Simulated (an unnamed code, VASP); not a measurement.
**ZnGeO2 (CuAu-ordered zincblende type (invented)) in two plane-wave programs**

Aim: how closely do two programs agree when they are given the same cell, functional and k mesh? The cell is generated by rule, not measured, and may not be a known phase. Of the first pair: The two relaxations start from unlike cells of this crystal (the structure described is the unnamed code's start), so only their ends are compared.

Program: the unnamed code. Level of theory: plane waves, with VASP 6.6.1 beside it; PBE. Results are calculated unless marked as measured.

## (1) Set-up

It takes space group P-4m2 (No. 115, tetragonal). The conventional cell has a = 3.277 Å, b = 3.277 Å, c = 4.635 Å, α = 90.00°, β = 90.00°, γ = 90.00°. Nearest to Zn lie 4 O at 2.01 Å. Ge has 4 O at 2.01 Å nearest. Nearest to O lie 2 Zn at 2.01 Å and 2 Ge at 2.01 Å. Farther neighbours and most contacts between anions are not listed.

As a file:

```xyz
4
Lattice="3.2772 0.0000 0.0000 0.0000 3.2772 0.0000 0.0000 0.0000 4.6347" Properties=species:S:1:pos:R:3 pbc="T T T"
Zn    0.0000    0.0000    0.0000
Ge    1.6386    1.6386    2.3174
O     0.0000    1.6386    1.1587
O     1.6386    0.0000    3.4761
```

## (2) VASP: relaxation of cell and atoms, PBE, pair 1

The relaxed volume is the usual yardstick between codes: in a stiff, nearly cubic crystal its relative difference is about their pressure difference at one cell divided by the bulk modulus.

Lines of VASP's logs that name or quote its potential files are left out.

File INCAR:

```
SYSTEM = ZnGeO2
PREC = Accurate
ENCUT = 600
EDIFF = 1E-07
NELM = 120
ISMEAR = 0
SIGMA = 0.1
LREAL = .FALSE.
ALGO = Normal
GGA = PE
NBANDS = 25
LORBIT = 11
LWAVE = .FALSE.
LCHARG = .FALSE.
ISIF = 3
IBRION = 2
NSW = 80
EDIFFG = -0.005
LASPH = .TRUE.
GGA_COMPAT = .FALSE.
NELMIN = 4
```

File POSCAR:

```
ZnGeO2
1.0
    3.4407925859      0.0000000000      0.0000000000
    0.0000000000      3.4407925859      0.0000000000
    0.0000000000      0.0000000000      4.8919791945
Zn Ge O
1 1 2
Direct
    0.0000000000      0.0000000000      0.0000000000
    0.5000000000      0.5000000000      0.5000000000
    0.0000000000      0.5000000000      0.2192421982
    0.5000000000      0.0000000000      0.7807578018
```

File KPOINTS:

```
Automatic mesh
0
Gamma
6 6 4
0 0 0
```

Potentials, in the order of the species: Zn, Ge_d and O (PBE family, release 64).

Command:

```
> mpirun -np 1 vasp_std
```

Numbers of over 12 decimals in the logs are rounded to 6 here.

The log of the run:

```text
[banner, memory and clock lines left out]
running    1 mpi-ranks, on    1 nodes
 distrk:  each k-point on    1 cores,    1 groups
 distr:  one band on    1 cores,    1 groups

 POSCAR found type information on POSCAR ZnGeO
 POSCAR found :  3 types and       4 ions
 LDA part: xc-table for (Slater+PW92), standard interpolation
 POSCAR, INCAR and KPOINTS ok, starting setup
 FFT: planning ... GRIDC
 FFT: planning ... GRID_SOFT
 FFT: planning ... GRID
 WAVECAR not read
 entering main loop
       N       E                     dE             d eps       ncg     rms          rms(c)
DAV:   1     0.360055399339E+03    0.36006E+03   -0.21348E+04  1683   0.358E+03
DAV:   2     0.355257546116E+02   -0.32453E+03   -0.31229E+03  1548   0.698E+02
DAV:   3    -0.205737900903E+02   -0.56100E+02   -0.55293E+02  1704   0.195E+02
DAV:   4    -0.230739045553E+02   -0.25001E+01   -0.24871E+01  1727   0.448E+01
DAV:   5    -0.231146079943E+02   -0.40703E-01   -0.40683E-01  1741   0.622E+00    0.124E+01
DAV:   6    -0.195407090419E+02    0.35739E+01   -0.13527E+01  2108   0.662E+01    0.650E+00
DAV:   7    -0.195496438688E+02   -0.89348E-02   -0.24654E+00  1657   0.149E+01    0.380E+00
DAV:   8    -0.195506774869E+02   -0.10336E-02   -0.68653E-01  1784   0.675E+00    0.141E+00
DAV:   9    -0.195105099624E+02    0.40168E-01   -0.16095E-01  2288   0.521E+00    0.198E-01
DAV:  10    -0.195123566455E+02   -0.18467E-02   -0.16230E-02  1552   0.133E+00    0.914E-02
DAV:  11    -0.195124343154E+02   -0.77670E-04   -0.11965E-03  2278   0.633E-01    0.387E-02
DAV:  12    -0.195124893930E+02   -0.55078E-04   -0.23418E-04  1603   0.251E-01    0.239E-02
DAV:  13    -0.195124918896E+02   -0.24967E-05   -0.46077E-05  1897   0.126E-01    0.113E-02
DAV:  14    -0.195124925497E+02   -0.66005E-06   -0.11748E-05  1765   0.371E-02    0.370E-03
DAV:  15    -0.195124925964E+02   -0.46738E-07   -0.16353E-06  1732   0.131E-02    0.151E-03
DAV:  16    -0.195124925022E+02    0.94269E-07   -0.22442E-07  1289   0.343E-03
   1 F= -.19512493E+02 E0= -.19512138E+02  d E =-.195125E+02
 curvature:   0.00 expect dE= 0.000E+00 dE for cont linesearch  0.000E+00
 trial: gam= 0.00000 g(F)=  0.887E-06 g(S)=  0.160E-03 ort = 0.000E+00 (trialstep = 0.100E+01)
 search vector abs. value=  0.161E-03
 bond charge predicted
       N       E                     dE             d eps       ncg     rms          rms(c)
DAV:   1    -0.195149067816E+02   -0.24142E-02   -0.35469E-02  1840   0.337E+00    0.342E-01
DAV:   2    -0.195129198222E+02    0.19870E-02   -0.73063E-03  1792   0.151E+00    0.125E-01
DAV:   3    -0.195126436225E+02    0.27620E-03   -0.35165E-04  2134   0.371E-01    0.709E-02
DAV:   4    -0.195125454450E+02    0.98177E-04   -0.13946E-04  1865   0.137E-01    0.162E-02
DAV:   5    -0.195125400036E+02    0.54414E-05   -0.11124E-05  1928   0.428E-02    0.505E-03
DAV:   6    -0.195125399795E+02    0.24132E-07   -0.16722E-06  2425   0.296E-02    0.191E-03
DAV:   7    -0.195125401622E+02   -0.18274E-06   -0.73513E-07  1506   0.980E-03    0.717E-04
DAV:   8    -0.195125401461E+02    0.16130E-07   -0.36772E-08   768   0.400E-03
   2 F= -.19512540E+02 E0= -.19512193E+02  d E =-.476439E-04
 trial-energy change:   -0.000048  1 .order   -0.000049   -0.000161    0.000063
 step:   0.7107(harm=  0.7177)  dis= 0.00010  next Energy=   -19.512549 (dE=-0.569E-04)
 bond charge predicted
       N       E                     dE             d eps       ncg     rms          rms(c)
DAV:   1    -0.195127465484E+02   -0.20639E-03   -0.29686E-03  1839   0.978E-01    0.988E-02
DAV:   2    -0.195125808042E+02    0.16574E-03   -0.60695E-04  1789   0.432E-01    0.361E-02
DAV:   3    -0.195125576397E+02    0.23164E-04   -0.29396E-05  2155   0.109E-01    0.206E-02
DAV:   4    -0.195125487795E+02    0.88603E-05   -0.11493E-05  1880   0.393E-02    0.472E-03
DAV:   5    -0.195125479859E+02    0.79353E-06   -0.92503E-07  1771   0.122E-02    0.143E-03
DAV:   6    -0.195125478627E+02    0.12323E-06   -0.82827E-08   764   0.790E-03    0.458E-04
DAV:   7    -0.195125478359E+02    0.26789E-07   -0.11217E-07   765   0.362E-03
   3 F= -.19512548E+02 E0= -.19512199E+02  d E =-.553338E-04
 curvature:  -0.36 expect dE=-0.422E-06 dE for cont linesearch -0.305E-06
 trial: gam= 0.00000 g(F)=  0.239E-06 g(S)=  0.937E-06 ort =-0.117E-04 (trialstep = 0.942E+00)
 search vector abs. value=  0.118E-05
 reached required accuracy - stopping structural energy minimisation
```

From OUTCAR (step 2):

```text
ion  position               nearest neighbor table
   1  0.000  0.000  0.000-   3 2.03   4 2.03   3 2.03   4 2.03
   2  0.500  0.500  0.500-   3 2.20   4 2.20   4 2.20   3 2.20
   3  0.000  0.500  0.219-   1 2.03   1 2.03   2 2.20   2 2.20
   4  0.500  0.000  0.781-   1 2.03   1 2.03   2 2.20   2 2.20

  LATTYP: Found a simple tetragonal cell.
 ALAT       =     3.4407925859
 C/A-ratio  =     1.4217593977

 Subroutine GETGRP returns: Found  8 space group operations
 (whereof  8 operations were pure point group operations)

The static configuration has the point symmetry D_2d.

 Found     30 irreducible k-points:

   k-points           NKPTS =     30   k-points in BZ     NKDIM =     30   number of bands    NBANDS=     25

   dimension x,y,z NGX =    28 NGY =   28 NGZ =   40
   dimension x,y,z NGXF=    56 NGYF=   56 NGZF=   80

   ENCUT  =  600.0 eV  44.10 Ry    6.64 a.u.   6.87  6.87  9.77*2*pi/ulx,y,z

   NELECT =      38.0000    total number of electrons

 k-points in reciprocal lattice and weights: Automatic mesh
   0.00000000  0.00000000  0.00000000       0.007
   0.16666667  0.00000000  0.00000000       0.028
   0.33333333  0.00000000  0.00000000       0.028
   0.50000000  0.00000000  0.00000000       0.014
   0.16666667  0.16666667  0.00000000       0.028
   0.33333333  0.16666667  0.00000000       0.056
   0.50000000  0.16666667  0.00000000       0.028
   0.33333333  0.33333333  0.00000000       0.028
   0.50000000  0.33333333  0.00000000       0.028
[...]
0.50000000  0.33333333  0.50000000       0.028
   0.50000000  0.50000000  0.50000000       0.007

 average (electrostatic) potential at core
       1 -35.3317       2 -76.1506       3 -72.2670       4 -72.2670

 E-fermi :   3.7248

 k-point     1 :       0.0000    0.0000    0.0000
  band No.  band energies     occupation
    ...
     15      -0.8786      2.00000
     16       0.1336      2.00000
     17       0.9201      2.00000
     18       1.0639      2.00000
     19       1.0639      2.00000
     20       4.6531      0.00000
     21       6.8400      0.00000
     22       8.6121      0.00000
     23       8.6121      0.00000
     24      11.1374      0.00000
    ...

 k-point     2 :       0.1667    0.0000    0.0000
  band No.  band energies     occupation
    ...
     15      -0.6839      2.00000
     16      -0.5331      2.00000
     17       0.6857      2.00000
     18       1.0073      2.00000
     19       1.7197      2.00000
     20       5.2445      0.00000
     21       6.5106      0.00000
     22       8.5699      0.00000
     23       8.6802      0.00000
     24      11.2009      0.00000
    ...

 k-point     3 :       0.3333    0.0000    0.0000
  band No.  band energies     occupation
    ...
     15      -1.5172      2.00000
     16      -0.2478      2.00000
     17      -0.0196      2.00000
     18       0.8258      2.00000
     19       2.5994      2.00000
     20       5.7174      0.00000
     21       6.4587      0.00000
     22       8.5656      0.00000
     23       8.8036      0.00000
     24      10.7306      0.00000
    ...

  Total        0.0046374      0.0046374      0.0058858      0.0000000      0.0000000      0.0000000
  in kB        0.1285083      0.1285083      0.1631012      0.0000000      0.0000000      0.0000000
  external PRESSURE =       0.1400393 kB  Pullay stress =       0.0000000 kB

  energy-cutoff  :      600.00
  volume of cell :       57.82
      direct lattice vectors                 reciprocal lattice vectors
     3.438829894  0.000000000  0.000000000     0.290796588  0.000000000  0.000000000
     0.000000000  3.438829894 -0.000000000     0.000000000  0.290796588  0.000000000
     0.000000000 -0.000000000  4.889185044     0.000000000  0.000000000  0.204533065

 POSITION                                       TOTAL-FORCE (eV/Angst)
 -----------------------------------------------------------------------------------
      0.00000     -0.00000      0.00000        -0.000000     -0.000000      0.000000
      1.71941      1.71941      2.44459         0.000000      0.000000      0.000000
      0.00000      1.71941      1.07202         0.000000     -0.000000      0.001574
      1.71941     -0.00000      3.81717         0.000000      0.000000     -0.001574
 -----------------------------------------------------------------------------------
    total drift:                                0.000000      0.000000      0.000000

  FREE ENERGIE OF THE ION-ELECTRON SYSTEM (eV)
  ---------------------------------------------------
  free  energy   TOTEN  =       -19.5125478359 eV

  energy  without entropy=      -19.5118498276  energy(sigma->0) =      -19.51219883

 reached required accuracy - stopping structural energy minimisation

 total charge
# of ion       s       p       d       tot
------------------------------------------
    1        0.442   0.429   9.863  10.733
    2        1.384   0.623  10.048  12.055
    3        1.577   3.370   0.000   4.947
    4        1.577   3.370   0.000   4.947
--------------------------------------------------
tot          4.980   7.792  19.911  32.683

[... 3 further parts left out ...]
```

CONTCAR:

```
ZnGeO2
   1.00000000000000
     3.4388298942331188    0.0000000000000000    0.0000000000000000
     0.0000000000000000    3.4388298942331188   -0.0000000000000000
     0.0000000000000000   -0.0000000000000000    4.8891850436839963
  Zn              Ge              O
     1     1     2
Direct
     0.0000000000000000    0.0000000000000000    0.0000000000000000
     0.5000000000000000    0.5000000000000000    0.5000000000000000
     0.0000000000000000    0.5000000000000000    0.2192634446640032
     0.5000000000000000    0.0000000000000000    0.7807365553359967
```

The k-mesh is coarse for a metal.

## (3) the unnamed code: relaxation of cell and atoms, PBE, pair 1

The unnamed code runs on its default PAW (the set named soft_2) files.

Its own start cell and the same functional, mesh and smearing now go to the unnamed code, which takes its cutoff from its data sets.

File input.yaml:

```yaml
crystal:
  lattice:
    - [3.27725, 0.0, 0.0]
    - [0.0, 3.27725, 0.0]
    - [0.0, 0.0, 4.63474]
  atoms:
    - { symbol: Zn, position: [0.0, 0.0, 0.0] }
    - { symbol: Ge, position: [0.5, 0.5, 0.5] }
    - { symbol: O, position: [0.0, 0.5, 0.25] }
    - { symbol: O, position: [0.5, 0.0, 0.75] }
kpoints:
  mp_grid: { grid: [6, 6, 4] }
hamiltonian:
  xc: pbe
scf:
  occupations: { method: gaussian, width: 0.1 }
output:
  forces: true
  stress: true
  eigenvalues: true
relax:
  adjacent_minimum: "off"
  f_tol: 0.05
  max_steps: 80
  cell: { stress_tol: 0.5 }
```

Command:

```
> dft run input.yaml --threads 2 --pin off --max-ram 5120MiB --backend cpu --events-out ev --progress --plain --runs-dir out
```

The log of the run:

```text
The last accepted step is kept in <dir> (removed where the run ends without a failure and the disk answers)
Engine: dft, x86_64-unknown-linux-gnu
Pseudopotentials: kind: paw
Pseudopotential: Zn, paw, valence charge 12, recommended cutoff 420 eV (normal), Zn.paw
Pseudopotential: Ge, paw, valence charge 14, recommended cutoff 420 eV (normal), Ge.paw
Pseudopotential: O, paw, valence charge 6, recommended cutoff 420 eV (normal), O.paw
Functional definition: PBE
  parameter kappa = 0.804
  parameter beta = 0.066725
  exchange = pbe_x(kappa = kappa, mu = beta*pi^2/3)
  correlation = pbe_c(beta = beta)
Crystal: 4 atoms, lattice volume = 49.779 Å³
Basis set: ecut = 420 eV, 999 PW (Γ), exchange–correlation on 48×48×64 points (8 copies of the dense FFT grid, shifted against one another)
Bands: 23, of which v1, the nominal top of the filled ones, is band 19 counted from 1 (18 counted from 0)
Symmetry: 8 space group operations
Space group: P-4m2 (ITA 115), of the structure as read, at distance tolerance 3.7e-5 Å
k-points: 30 of 144 (time reversal used)
Non-local potential: Zn, projectors of the file, l = 0: 2, l = 1: 2, l = 2: 3, l = 3: 1
Non-local potential: Ge, projectors of the file, l = 0: 2, l = 1: 2, l = 2: 3, l = 3: 1
Non-local potential: O, projectors of the file, l = 0: 2, l = 1: 2, l = 2: 1
PAW form: soft (Blöchl's): semilocal exchange-correlation on the pseudo side does not see the compensation charge
PAW one-centre angular grid: Zn, 590 points (default); XC on 64 Gauss nodes
PAW one-centre angular grid: Ge, 590 points (default); XC on 64 Gauss nodes
PAW one-centre angular grid: O, 110 points (default); XC on 64 Gauss nodes
Initial density: superposition of atomic densities (neutral atoms: chi_scale 0, normalization atom), corrected by the library's trained network
Initial wavefunctions: pseudopotential atomic-orbital guess
Functional: x = pbe(κ = 0.804, μ = 0.219515), c = pbe(β = 0.066725)
SCF iter   1: F=—  HF=-8747.221677 eV  |F-HF|=—  |Δ(HF+E_count)|=         —  Δρ=3.92e-3  dr2=3.29e-3  ethr=1.77e-3  ⟨swp⟩=5.2  Hψ=3095  notcnv=0
preconditioner: auto → LDOS  [insulator: Δε(μ)=0.125 eV  Ē_g=16.681 eV  σ=0.100 eV  W_gap=0.57  n_scr=14 (ndim 8)  ℏωp=32.4 eV  f_vac=0.013  D(μ)=0.95/eV (n_scr^D=2)  ε∞_Penn≈4.8  β→1.0]
SCF iter   2: F=—  HF=-8747.223162 eV  |F-HF|=—  |Δ(HF+E_count)|=   1.48e-3  Δρ=3.07e-3  dr2=2.60e-3  ethr=8.65e-6  ⟨swp⟩=2.0  Hψ=1509  notcnv=0
preconditioner: auto → none  [insulator: Δε(μ)=0.129 eV  Ē_g=16.700 eV  σ=0.100 eV  W_gap=0.58  n_scr=14 (ndim 8)  ℏωp=32.4 eV  f_vac=0.009  D(μ)=0.93/eV (n_scr^D=2)  ε∞_Penn≈4.8  β→0.5]
SCF iter   3: F=—  HF=-8747.221620 eV  |F-HF|=—  |Δ(HF+E_count)|=   1.54e-3  Δρ=9.31e-4  dr2=2.29e-4  ethr=6.84e-6  ⟨swp⟩=2.0  Hψ=1248  notcnv=0
SCF iter   4: F=—  HF=-8747.221642 eV  |F-HF|=—  |Δ(HF+E_count)|=   2.20e-5  Δρ=2.43e-4  dr2=1.21e-5  ethr=6.03e-7  ⟨swp⟩=2.0  Hψ=1015  notcnv=0
SCF iter   5: F=—  HF=-8747.221605 eV  |F-HF|=—  |Δ(HF+E_count)|=   3.77e-5  Δρ=6.31e-5  dr2=1.01e-6  ethr=3.19e-8  ⟨swp⟩=2.0  Hψ=1258  notcnv=0
SCF iter   6: F=-8747.221607 eV  HF=-8747.221607 eV  |F-HF|=7.18e-8  |Δ(HF+E_count)|=   2.05e-6  Δρ=1.96e-5  dr2=8.85e-8  ethr=2.63e-10  ⟨swp⟩=3.0  Hψ=2772  notcnv=0
the search or the solves at the SCF's close seem to have found levels that the self-consistency loop had missed (the run counts 1). By its estimate they hold under 1e-12 electrons; where the run keeps them, the occupations were computed again with them
SCF 1 converged in 6 iterations: F = -8747.221607 eV  dr2 = 8.85e-8
  greatest PAW one-centre occupation: 0.999 electrons in one spin orbital (limit 2), on the Ge atom at site 1 (counted from 0), in its partial waves of l = 2
relax step   1: F+E_penalty+E_count = -8747.22160678 eV  Δ(F+E_penalty+E_count) = +0.000e0 eV  max|allowed force component| = 1.195e0 eV/Å  Δτ_max = 0.0000 Å  P = +18.601 GPa  Ω = 49.779 Å³  (6 SCF iters, dr2 threshold 1.00e-7 eV, accepted)
[...]
relax step   7: F+E_penalty+E_count = -8747.84334318 eV  Δ(F+E_penalty+E_count) = -4.860e-2 eV  max|allowed force component| = 8.220e-3 eV/Å  Δτ_max = 0.0000 Å  P = +1.238 GPa  Ω = 56.961 Å³  stress off target by 1.35e0 GPa  SCF on the basis re-selected at this cell (its energy is not comparable with the rows above)  (8 SCF iters)
[...]
relax step   8: F+E_penalty+E_count = -8747.84403504 eV  Δ(F+E_penalty+E_count) = -6.919e-4 eV  max|allowed force component| = 1.083e-4 eV/Å  Δτ_max = 0.0005 Å  P = +0.180 GPa  Ω = 57.545 Å³  energy of the carried Pulay correction = -1.883e-3 eV  (5 SCF iters, dr2 threshold 4.00e-7 eV, accepted)
[...]
relax step   9: F+E_penalty+E_count = -8747.84596756 eV  Δ(F+E_penalty+E_count) = -1.933e-3 eV  max|allowed force component| = 1.128e-4 eV/Å  Δτ_max = 0.0000 Å  P = +0.193 GPa  Ω = 57.545 Å³  stress off target by 2.82e-1 GPa  SCF on the basis re-selected at this cell (its energy is not comparable with the rows above)  (5 SCF iters)
basis re-selected at this cell: Δ(F+E_penalty+E_count) = -1.933e-3 eV, ΔP = +0.012 GPa vs the last step (what re-selecting the basis moved, of the pressure what is left beyond the Pulay correction that the steps carried, after the strain that the cell walked since its last selection, with what the two solves' SCF thresholds leave and, on support functions, any second-order correction that the steps lacked; it is no m [...]
SCF converged after 5 iterations
Free energy (F): -8747.845968 eV
Harris-Foulkes:  -8747.845968 eV  (|F-HF|=1.38e-8)
Internal energy: -8747.845264 eV  (E = F + TS)
E sigma→0 (E₀):  -8747.845616 eV
Entropy (-TS):   -0.000703 eV (-0.176 meV/atom)
Fermi energy:    8.093430 eV
--- Per-component energies (eV) ---
  E_band       = -151.131783
  E_kinetic    = 586.993633
  E_local      = -4773.229584  (includes V_loc(G=0)·N_el)
  E_nonlocal   = 1127.423267
  E_hartree    = 1991.822731
  E_xc         = -358.278926
  E_vxc        = -301.864534  (∫ρ·V_xc dr)
  E_paw        = -4160.035230  (= ΣΔE_a)
  E_vpaw       = -774.107747  (= ΣTr[D̂ρ^β])
  E_aug_tail   = 0.004632  (compensation charges beyond the density's cutoff)
  E_ewald      = -3162.545787
  E_smearing   = -0.000703  (= −TS)
  E_closure    = -0.000000  (closes the sum)
  Σ components = -8747.845968   (vs F -8747.845968, Δ=0.00e0)
--- Forces (eV/Å), atoms counted from 1 ---
  atom   1  Zn    -0.00000000    -0.00000000    -0.00000000
  atom   2  Ge     0.00000000    -0.00000000     0.00000000
  atom   3  O     -0.00000000     0.00000000     0.00011284
  atom   4  O     -0.00000000     0.00000000    -0.00011284
  max |Σ_I F_I| component: 3.96e-16 eV/Å
--- Stress (GPa, compression-positive) ---
        0.147797       0.000000      -0.000000
        0.000000       0.147797       0.000000
       -0.000000       0.000000       0.282042
  P = ⅓ Tr σ = 0.1925 GPa (1.925 kbar)
--- Band table (eV; the first three rows and the last of 30) ---
  k-point 0: bands = [... 15 lower, 4.5058, 5.2851, 5.4218, 5.4218, 9.0207, 11.2352, 12.9848, 12.9848]
  k-point 1: bands = [... 15 lower, 3.7679, 5.2083, 5.2083, 6.2489, 8.7585, 11.6403, 13.0030, 13.0030]
  k-point 2: bands = [... 15 lower, 3.9147, 4.9263, 4.9263, 7.2922, 8.0336, 12.8148, 13.0221, 13.0221]
  k-point 29: bands = [... 15 lower, 2.8672, 3.3250, 3.7090, 8.1412, 10.2433, 10.2433, 14.2975, 14.4007]
--- Relaxed structure (7 steps of the walk, 7 accepted, 2 SCFs on fresh bases) ---
  F+E_penalty+E_count = -8747.84596756 eV   max|allowed force component| = 1.128e-4 eV/Å   (the final SCF, on the basis selected at the relaxed cell)
  cell:  # Å, volume = 57.5445 Å³
    - [3.436713, 0, 0]
    - [0, 3.436713, 0.0]
    - [0, 0.0, 4.872114]
  atoms:
    - { symbol: Zn, position: [0, 0, -1.1228613531569022e-18] }
    - { symbol: Ge, position: [0.5, 0.5, 0.5] }
    - { symbol: O, position: [0, 0.5, 0.218544] }
    - { symbol: O, position: [0.5, 0, 0.781456] }
```

It took 14 s on 2 threads of Intel Xeon Platinum 8488C (Sapphire Rapids), shared host; peak memory 0.44 GiB.

Reading the cycles: dr2 is the Hartree energy of the density residual (eV), the measure of convergence; HF is the Harris–Foulkes estimate of the energy, which meets the free energy F at convergence.

## (4) Differences

Known differences besides the potentials themselves: the cutoff is 420 eV in the unnamed code and 600 eV in VASP; the unnamed code adds a Pulay correction to the stress that steers its cell, VASP none. Total energies have different zeros and are not compared.

Compared:

```
                                         quantity  unnamed  VASP  difference
                                      volume (Å³)   57.54  57.82     -0.47 %
edge a after relaxation, in the typed setting (Å)   3.437  3.439     -0.06 %
edge c after relaxation, in the typed setting (Å)   4.872  4.889     -0.35 %
```

(Part 1 of 2 ends here.)

[Lines on the potential files, build, host, timing and source positions are cut from VASP's logs without a mark.]

[Logs are printed without paths, hosts, clocks, repeated set-up lines and the standing remarks that a program may print on its own settings, such as how far it seeks lower states.]

[Hosts, paths, dates, database ids (printed as entryN), source tags and the programs' standing remarks are cut or masked in the printed files.]

[VASP runs that did not converge can be left out without a line of their own.]
